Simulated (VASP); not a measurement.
## Ag(110), as cut: electronic structure

How does Ag(110) behave as a surface?

Calculated with VASP 6.6.1; LDA; plane waves and PAW (Ag).

### 1. Starting point

The cell holds 7 atoms: 7 Ag. Cell: a = 4.090 Å, b = 2.892 Å, c = 26.676 Å, α = 90.0°, β = 90.0°, γ = 90.0°. Vacuum lies along c.

As a file:

```xyz
7
Lattice="4.0900 0.0000 0.0000 0.0000 2.8921 0.0000 0.0000 0.0000 26.6762" Properties=species:S:1:pos:R:3
Ag    0.0000    0.0000    9.0000
Ag    2.0450    1.4460   10.4460
Ag    0.0000    0.0000   11.8921
Ag    2.0450    1.4460   13.3381
Ag    0.0000    0.0000   14.7841
Ag    2.0450    1.4460   16.2302
Ag    0.0000    0.0000   17.6762
```

### 2. Potential and states of the slab

A static run writes the electrostatic potential without exchange and correlation (LVHAR), which is flat in the vacuum and gives the level to count from. The dipole correction cancels the field that unlike faces would set up across the vacuum.

Contents of INCAR:

```
SYSTEM = Ag
PREC = Normal
ENCUT = 300
EDIFF = 1E-06
NELM = 120
ISMEAR = -1
SIGMA = 0.1
LREAL = .FALSE.
ALGO = Fast
GGA = CA
NBANDS = 58
LORBIT = 11
LWAVE = .FALSE.
LCHARG = .TRUE.
IDIPOL = 3
LDIPOL = .TRUE.
DIPOL = 0.5 0.5 0.5
LVHAR = .TRUE.
LVACPOTAV = .TRUE.
LELF = .TRUE.
NEDOS = 1500
```

Contents of POSCAR:

```
Ag
1.0
    4.0900000000      0.0000000000      0.0000000000
    0.0000000000      2.8920667351      0.0000000000
    0.0000000000      0.0000000000     26.6762002052
Ag
7
Direct
    0.0000000000      0.0000000000      0.3373793843
    0.5000000000      0.5000000000      0.3915862562
    0.0000000000      0.0000000000      0.4457931281
    0.5000000000      0.5000000000      0.5000000000
    0.0000000000      0.0000000000      0.5542068719
    0.5000000000      0.5000000000      0.6084137438
    0.0000000000      0.0000000000      0.6626206157
```

Contents of KPOINTS:

```
Automatic mesh
0
Gamma
10 14 1
0 0 0
```

Contents of KPOINTS_OPT:

```
Line mode
14
Line-mode
Reciprocal
  0.00000000   0.00000000   0.00000000 GAMMA
 -0.50000000   0.00000000   0.00000000 X

 -0.50000000   0.00000000   0.00000000 X
 -0.50000000  -0.50000000   0.00000000 S

 -0.50000000  -0.50000000   0.00000000 S
  0.00000000  -0.50000000   0.00000000 Y

  0.00000000  -0.50000000   0.00000000 Y
  0.00000000   0.00000000   0.00000000 GAMMA

  0.00000000   0.00000000   0.00000000 GAMMA
 -0.50000000  -0.50000000   0.00000000 S
```

Potentials, in the order of the species: Ag (LDA family, release 64).

Started as:

```console
mpirun -np 2 vasp_std
```

Log:

```text
[banner, memory and clock lines left out]
running    2 mpi-ranks, on    1 nodes
 distrk:  each k-point on    2 cores,    1 groups
 distr:  one band on    1 cores,    2 groups

 POSCAR found type information on POSCAR Ag
 POSCAR found :  1 types and       7 ions
 LDA part: xc-table for (Slater(with rela. corr.)+CA(PZ))
 , standard interpolation
 POSCAR, INCAR and KPOINTS ok, starting setup
 FFT: planning ... GRIDC
 FFT: planning ... GRID_SOFT
 FFT: planning ... GRID
 WAVECAR not read
 entering main loop
       N       E                     dE             d eps       ncg     rms          rms(c)
DAV:   1     0.338491832879E+03    0.33849E+03   -0.26505E+04  5960   0.738E+02
DAV:   2    -0.172709747151E+02   -0.35576E+03   -0.33843E+03  6114   0.210E+02
DAV:   3    -0.261004969743E+02   -0.88295E+01   -0.87499E+01  6400   0.350E+01
DAV:   4    -0.261811945608E+02   -0.80698E-01   -0.80679E-01  6784   0.336E+00
DAV:   5    -0.261826337962E+02   -0.14392E-02   -0.14392E-02  6580   0.419E-01    0.127E+01
RMM:   6    -0.244029685168E+02    0.17797E+01   -0.54102E+00  5595   0.102E+01    0.821E+00
RMM:   7    -0.243357954720E+02    0.67173E-01   -0.19404E-01  6143   0.144E+00    0.435E+00
RMM:   8    -0.243148316575E+02    0.20964E-01   -0.23900E-02  6192   0.641E-01    0.380E-01
RMM:   9    -0.243121859453E+02    0.26457E-02   -0.51167E-03  6365   0.297E-01    0.108E-01
RMM:  10    -0.243122200636E+02   -0.34118E-04   -0.60060E-04  6522   0.939E-02    0.655E-02
RMM:  11    -0.243123047185E+02   -0.84655E-04   -0.14018E-04  6740   0.456E-02    0.299E-02
RMM:  12    -0.243124348751E+02   -0.13016E-03   -0.59855E-05  6775   0.283E-02    0.115E-02
RMM:  13    -0.243125327356E+02   -0.97861E-04   -0.15612E-05  6730   0.132E-02    0.916E-03
RMM:  14    -0.243127300666E+02   -0.19733E-03   -0.27624E-05  6934   0.123E-02    0.835E-03
RMM:  15    -0.243127815903E+02   -0.51524E-04   -0.29400E-06  5339   0.535E-03    0.486E-03
RMM:  16    -0.243128578389E+02   -0.76249E-04   -0.28401E-06  5414   0.521E-03    0.189E-03
RMM:  17    -0.243128795263E+02   -0.21687E-04   -0.62604E-07  5116   0.248E-03    0.128E-03
RMM:  18    -0.243128903400E+02   -0.10814E-04   -0.42733E-07  5055   0.184E-03    0.891E-04
RMM:  19    -0.243128926493E+02   -0.23093E-05   -0.80149E-08  3405   0.796E-04    0.658E-04
RMM:  20    -0.243128944658E+02   -0.18165E-05   -0.53413E-08  3325   0.789E-04    0.198E-04
RMM:  21    -0.243128963548E+02   -0.18890E-05   -0.30046E-08  3323   0.766E-04    0.254E-04
RMM:  22    -0.243128974280E+02   -0.10732E-05   -0.69162E-09  2850   0.617E-04    0.134E-04
RMM:  23    -0.243128978194E+02   -0.39147E-06   -0.20924E-09  2689   0.604E-04
|                                                                             |
|           W    W    AA    RRRRR   N    N  II  N    N   GGGG   !!!           |
|           W    W   A  A   R    R  NN   N  II  NN   N  G    G  !!!           |
|           W    W  A    A  R    R  N N  N  II  N N  N  G       !!!           |
|           W WW W  AAAAAA  RRRRR   N  N N  II  N  N N  G  GGG   !            |
|           WW  WW  A    A  R   R   N   NN  II  N   NN  G    G                |
|           W    W  A    A  R    R  N    N  II  N    N   GGGG   !!!           |
|                                                                             |
|     Did not find any points to average over, which means that no vacuum     |
|     field-free region was found. Please increase the size of  your cell     |
|     in the dimension of the dipole correction to obtain accurate            |
|     workfunction values.                                                    |
|                                                                             |

   1 F= -.24312898E+02 E0= -.24279721E+02  d E =-.663546E-01
 Start KPOINTS_OPT (optional k-point list driver)
k-point batch [1-48\70]
       N       E                     dE             ncg
DAV:   1     0.260952134157E+04   -0.74035E+05     6096
DAV:   2    -0.136068976126E+05   -0.16216E+05     6222
DAV:   3    -0.139964613684E+05   -0.38956E+03     6396
DAV:   4    -0.140001591205E+05   -0.36978E+01     7132
DAV:   5    -0.140002089102E+05   -0.49790E-01     6464
DAV:   6    -0.140002110078E+05   -0.20976E-02     7416
DAV:   7    -0.140002110557E+05   -0.47837E-04     5594
DAV:   8    -0.140002110578E+05   -0.21156E-05     4194
DAV:   9    -0.140002110581E+05   -0.34533E-06     3700
k-point batch [49-70\70]
       N       E                     dE             ncg
DAV:   1     0.588713043650E+05   -0.19072E+05     2776
DAV:   2     0.511610235034E+05   -0.77103E+04     2822
DAV:   3     0.509893930722E+05   -0.17163E+03     2932
DAV:   4     0.509878086302E+05   -0.15844E+01     3254
DAV:   5     0.509877880798E+05   -0.20550E-01     3036
DAV:   6     0.509877871984E+05   -0.88141E-03     3344
DAV:   7     0.509877871737E+05   -0.24660E-04     2698
DAV:   8     0.509877871727E+05   -0.10231E-05     1914
DAV:   9     0.509877871725E+05   -0.19401E-06     1720
```

It took 5.2 min on 2 MPI ranks of Intel Xeon Platinum 8375C at 2.90GHz (Ice Lake), shared host; peak memory 0.65 GiB.

The logs omit lines about the potential files and the build; timing stands in the text.

From OUTCAR (step 2):

```text
ion  position               nearest neighbor table
   1  0.000  0.000  0.337-   3 2.89   2 2.89   2 2.89   2 2.89   2 2.89
   2  0.500  0.500  0.392-   4 2.89   3 2.89   1 2.89   1 2.89   3 2.89   1 2.89   3 2.89   1 2.89
                             3 2.89
   3  0.000  0.000  0.446-   1 2.89   5 2.89   4 2.89   2 2.89   2 2.89   4 2.89   2 2.89   4 2.89
                             2 2.89   4 2.89
   4  0.500  0.500  0.500-   2 2.89   6 2.89   5 2.89   3 2.89   3 2.89   5 2.89   3 2.89   5 2.89
                             3 2.89   5 2.89
   5  0.000  0.000  0.554-   3 2.89   7 2.89   6 2.89   4 2.89   4 2.89   6 2.89   4 2.89   6 2.89
                             4 2.89   6 2.89
   6  0.500  0.500  0.608-   4 2.89   5 2.89   7 2.89   5 2.89   7 2.89   5 2.89   7 2.89   5 2.89
                             7 2.89
   7  0.000  0.000  0.663-   5 2.89   6 2.89   6 2.89   6 2.89   6 2.89

  LATTYP: Found a simple orthorhombic cell.
 ALAT       =     2.8920667351
 B/A-ratio  =     1.4142135624
 C/A-ratio  =     9.2239227683

 Subroutine GETGRP returns: Found  8 space group operations
 (whereof  8 operations were pure point group operations)

The static configuration has the point symmetry D_2h.

 Found     48 irreducible k-points:

   k-points           NKPTS =     48   k-points in BZ     NKDIM =     48   number of bands    NBANDS=     58

   dimension x,y,z NGX =    18 NGY =   12 NGZ =  120
   dimension x,y,z NGXF=    36 NGYF=   24 NGZF=  240

   ENCUT  =  300.0 eV  22.05 Ry    4.70 a.u.   5.78  4.08 37.67*2*pi/ulx,y,z

   NELECT =      77.0000    total number of electrons

 k-points in reciprocal lattice and weights: Automatic mesh
   0.00000000  0.00000000  0.00000000       0.007
   0.10000000  0.00000000  0.00000000       0.014
   0.20000000  0.00000000  0.00000000       0.014
   0.30000000  0.00000000  0.00000000       0.014
   0.40000000  0.00000000  0.00000000       0.014
   0.50000000  0.00000000  0.00000000       0.007
   0.00000000  0.07142857  0.00000000       0.014
   0.10000000  0.07142857  0.00000000       0.029
   0.20000000  0.07142857  0.00000000       0.029
[...]
0.40000000  0.50000000  0.00000000       0.014
   0.50000000  0.50000000  0.00000000       0.007

 dipolmoment           0.000000      0.000000     -0.000000 electrons x Angstroem

 average (electrostatic) potential at core
       1 -78.6491       2 -78.9969       3 -79.0305       4 -79.0731       5 -79.0305
       6 -78.9969       7 -78.6491

 E-fermi :   0.2812

 k-point     1 :       0.0000    0.0000    0.0000
  band No.  band energies     occupation
    ...
     35      -2.6618      2.00000
     36      -2.5641      2.00000
     37      -2.4716      2.00000
     38      -2.4495      2.00000
     39      -1.0866      2.00000
     40       0.7078      0.02771
     41       2.4657      0.00000
     42       2.6546      0.00000
     43       4.1047      0.00000
     44       4.3298      0.00000
    ...

 k-point     2 :       0.1000    0.0000    0.0000
  band No.  band energies     occupation
    ...
     35      -2.7178      2.00000
     36      -2.5487      2.00000
     37      -2.4886      2.00000
     38      -2.4831      2.00000
     39      -1.0456      2.00000
     40       0.7701      0.01495
     41       1.7853      0.00000
     42       2.7110      0.00000
     43       3.2816      0.00000
     44       4.3909      0.00000
    ...

 k-point     3 :       0.2000    0.0000    0.0000
  band No.  band energies     occupation
    ...
     35      -2.6618      2.00000
     36      -2.5825      2.00000
     37      -2.5413      2.00000
     38      -2.5128      2.00000
     39      -0.9101      1.99999
     40       0.4316      0.36375
     41       0.9852      0.00175
     42       1.8324      0.00000
     43       2.8104      0.00000
     44       3.3841      0.00000
    ...

  Total       -7.6752336     -7.2918498     -5.6683961     -0.0000000      0.0000000      0.0000000
  in kB      -38.9714530    -37.0247992    -28.7816170     -0.0000000      0.0000000      0.0000000
  external PRESSURE =     -34.9259564 kB  Pullay stress =       0.0000000 kB

  energy-cutoff  :      300.00
  volume of cell :      315.54
      direct lattice vectors                 reciprocal lattice vectors
     4.090000000  0.000000000  0.000000000     0.244498778  0.000000000  0.000000000
     0.000000000  2.892066735  0.000000000     0.000000000  0.345773487  0.000000000
     0.000000000  0.000000000 26.676200205     0.000000000  0.000000000  0.037486598

 POSITION                                       TOTAL-FORCE (eV/Angst)
 -----------------------------------------------------------------------------------
      0.00000      0.00000      9.00000        -0.000000     -0.000000      0.741321
      2.04500      1.44603     10.44603        -0.000000     -0.000000     -0.157544
      0.00000      0.00000     11.89207         0.000000     -0.000000     -0.018039
      2.04500      1.44603     13.33810        -0.000000     -0.000000      0.000000
      0.00000      0.00000     14.78413         0.000000     -0.000000      0.018039
      2.04500      1.44603     16.23017        -0.000000     -0.000000      0.157544
      0.00000      0.00000     17.67620         0.000000      0.000000     -0.741321
 -----------------------------------------------------------------------------------
    total drift:                                0.000000     -0.000000      0.000000

  FREE ENERGIE OF THE ION-ELECTRON SYSTEM (eV)
  ---------------------------------------------------
  free  energy   TOTEN  =       -24.3128978194 eV

  energy  without entropy=      -24.2465432616  energy(sigma->0) =      -24.27972054

 vacuum level on the upper side and lower side of the slab         4.812         4.812

 total charge
# of ion       s       p       d       tot
------------------------------------------
    1        0.425   0.169   9.179   9.773
    2        0.419   0.279   9.132   9.831
    3        0.422   0.296   9.139   9.857
    4        0.420   0.305   9.129   9.854
    5        0.422   0.296   9.139   9.857
    6        0.419   0.279   9.132   9.831
    7        0.425   0.169   9.179   9.773
--------------------------------------------------
tot          2.952   1.793  64.029  68.775

[... 3 further parts left out ...]
```

This run has no spin polarisation. Its electron count is odd, so without a moment it is a metal by construction.

Numbers from this step:

```
electronic cycles                          : 23
electrons                                  : 77
free energy (TOTEN)                        : -24.31 eV
energy at zero smearing                    : -24.28 eV
Fermi energy                               : 0.2812 eV
metallic                                   : yes
dipole moment                              : 0, 0, 0 e·Å
vacuum levels                              : 4.812, 4.812 eV
work functions of the upper and lower face : 4.531, 4.531 eV
```

The electronic bands at the labelled points (eV, zero at the Fermi level; # counts the bands kept):

| point | #36 | #37 | #38 | #39 | #40 | #41 | #42 | #43 |
| --- | --- | --- | --- | --- | --- | --- | --- | --- |
| Γ | -2.85 | -2.75 | -2.73 | -1.37 | 0.43 | 2.18 | 2.37 | 3.82 |
| 0.46 of the way | -2.89 | -2.83 | -2.80 | -1.13 | -0.27 | 0.77 | 1.10 | 2.53 |
| X | -2.90 | -2.87 | -2.59 | -2.15 | -1.54 | -0.73 | 0.06 | 1.04 |
| 0.46 of the way | -2.02 | -1.87 | -1.16 | -0.80 | 0.04 | 0.77 | 1.94 | 2.14 |
| S | 0.19 | 0.27 | 1.69 | 1.91 | 3.50 | 3.61 | 3.63 | 3.87 |
| 0.54 of the way | -0.19 | -0.17 | 0.75 | 0.75 | 1.91 | 2.03 | 2.84 | 4.51 |
| Y | -0.37 | -0.37 | 0.18 | 0.24 | 0.95 | 1.27 | 1.76 | 4.11 |
| 0.54 of the way | -2.77 | -2.76 | -2.47 | -0.60 | 1.41 | 3.39 | 4.31 | 5.00 |
| Γ | -2.85 | -2.75 | -2.73 | -1.37 | 0.43 | 2.18 | 2.37 | 3.82 |
| 0.46 of the way | -2.92 | -2.82 | -1.75 | 0.01 | 1.37 | 1.99 | 2.41 | 3.80 |
| S | 0.19 | 0.27 | 1.69 | 1.91 | 3.50 | 3.61 | 3.63 | 3.87 |

The planar average of the electrostatic potential oscillates, so the rows of the table below give means over windows of 1.45 Å about each position, cut where the curve ends. Its maxima inside the range that stand out by 2 % of the span (Å: eV): 9.7: -6.07, 11.1: -6.27, 12.6: -6.26, 14.1: -6.26, 15.6: -6.27, 17.0: -6.07. Its minima: 9.0: -9.51, 10.4: -10.0, 11.9: -10.0, 13.3: -10.0, 14.8: -10.0, 16.2: -10.0, 17.7: -9.51.

Zero at the Fermi level. Table of planar average of the electrostatic potential by height; means over each step:

| height (Å) | planar average of the electrostatic potential (eV) |
| --- | --- |
| 0.72 | 4.53 |
| 2.17 | 4.53 |
| 3.62 | 4.53 |
| 5.07 | 4.53 |
| 6.52 | 4.46 |
| 7.97 | 0.772 |
| 9.42 | -7.78 |
| 10.87 | -8.13 |
| 12.32 | -8.14 |
| 13.77 | -8.14 |
| 15.22 | -8.14 |
| 16.67 | -8.01 |
| 18.12 | -4.31 |
| 19.57 | 4.20 |
| 21.02 | 4.53 |
| 22.47 | 4.53 |
| 23.92 | 4.53 |
| 25.37 | 4.53 |

Force by atom:

```
atom  x (eV/Å)  y (eV/Å)  z (eV/Å)   size
 Ag1     0.000     0.000     0.741  0.741
 Ag2     0.000     0.000    -0.158  0.158
 Ag3     0.000     0.000    -0.018  0.018
 Ag4     0.000     0.000     0.000  0.000
 Ag5     0.000     0.000     0.018  0.018
 Ag6     0.000     0.000     0.158  0.158
 Ag7     0.000     0.000    -0.741  0.741
```

Valence density in the ca plane at fractional y = 0.000, with atoms of Ag within 0.2 Å of it. It is the smooth field of the valence electrons, not physical close to the nuclei.

Values in e/Å³, 6 rows by 16 columns, each cell a mean:
```
0.0 0.5 3.6 0.8 0.8 3.6 0.6 1.0 3.5 0.4 1.4 3.3 0.2 0.0 0.0 0.0
0.0 0.1 0.4 0.2 0.2 0.4 0.2 0.2 0.4 0.2 0.3 0.4 0.1 0.0 0.0 0.0
0.0 0.0 0.1 0.2 0.2 0.1 0.2 0.2 0.1 0.2 0.1 0.1 0.0 0.0 0.0 0.0
0.0 0.0 0.1 0.2 0.2 0.1 0.2 0.2 0.1 0.2 0.1 0.1 0.0 0.0 0.0 0.0
0.0 0.2 0.9 0.3 0.3 0.9 0.2 0.3 0.9 0.2 0.4 0.8 0.1 0.0 0.0 0.0
0.0 0.7 4.9 1.0 1.0 4.8 0.7 1.4 4.7 0.5 1.8 4.4 0.3 0.0 0.0 0.0
```
Columns run along c (16.0 Å, from fractional 0.25 to 0.85 of the cell), rows up along a (4.1 Å). Atoms in or near the plane, at fractional coordinates: Ag at (0.34, 0.00), Ag at (0.45, 0.00), Ag at (0.55, 0.00), Ag at (0.66, 0.00).

Electrostatic potential energy in the ca plane at fractional y = 0.000, with atoms of Ag within 0.2 Å of it. With pseudopotentials it is smooth inside the atoms' cores, unlike the true potential.

Ten even steps from '0' (-63 eV) to '9' (5 eV), each cell a mean:
```
99997200279962002799620027996200279999999999
99998533589985335899853358998533589999999999
99999888899998888999988889999888899999999999
99999999999999999999999999999999999999999999
99999999999999999999999999999999999999999999
99999999999999999999999999999999999999999999
99999999999999999999999999999999999999999999
99999999999999999999999999999999999999999999
99999755799997557999975579999755799999999999
99997311379973113799731137997311389999999999
99996100169961001699610016996100169999999999
```
Columns run along c (16.0 Å, from fractional 0.25 to 0.85 of the cell; values clipped at the 3rd and 97th percentile), rows up along a (4.1 Å). Atoms in or near the plane, at fractional coordinates: Ag at (0.34, 0.00), Ag at (0.45, 0.00), Ag at (0.55, 0.00), Ag at (0.66, 0.00).

ELF in the ca plane at fractional y = 0.000, with atoms of Ag within 0.2 Å of it. It is the smooth field of the valence electrons, not physical close to the nuclei.

Ten even steps from '0' (0.00) to '9' (0.39), each cell a mean:
```
22356100564551004645510155455101564222000000
12346534654465346544653464456534653213100000
11234566544445665454456544445666543214000000
21223444444444444455444444454444321133000000
32112334444444444444444444444433211142000000
53012234444444334444443444444433211190000000
91123344444444444444444444444443321113000000
11234455444444554455445444444555432111000000
11245656654456566444565664446656643215000000
12356311564463125545621255456212553225000000
32355000364550004645500045465000464230000000
```
Columns run along c (16.0 Å, from fractional 0.25 to 0.85 of the cell), rows up along a (4.1 Å). Atoms in or near the plane, at fractional coordinates: Ag at (0.34, 0.00), Ag at (0.45, 0.00), Ag at (0.55, 0.00), Ag at (0.66, 0.00).

The vacuum level lies 4.53 eV above the Fermi level at the upper face; both faces agree, as the slab has next to no dipole.

The program found no field-free point at its default tolerance, but its printed level agrees with the flat part of the planar average.

### 3. Putting the energies together

This step: slab, LDA; plane waves and PAW (VASP 6.6.1).

This step runs nothing: it gathers the runs above.

### 4. Results

```yaml
work_function_of_the_clean_slab: 4.53 eV
```

**Reading.** The work function is 4.53 eV at both faces. No atom was relaxed. The cell in the plane was kept as given and was not relaxed here.

[Lines on the potential files, build, host, timing and source positions are cut from VASP's logs without a mark.]

[Logs are printed without paths, hosts, clocks, repeated set-up lines and the standing remarks that a program may print on its own settings, such as how far it seeks lower states.]

[Hosts, paths, dates, database ids (printed as entryN), source tags and the programs' standing remarks are cut or masked in the printed files.]

[Runs that stopped without an error message from VASP are left out.]

[In band tables of VASP the shares of atoms and orbitals are scaled to a sum of 1 inside the atoms' spheres.]
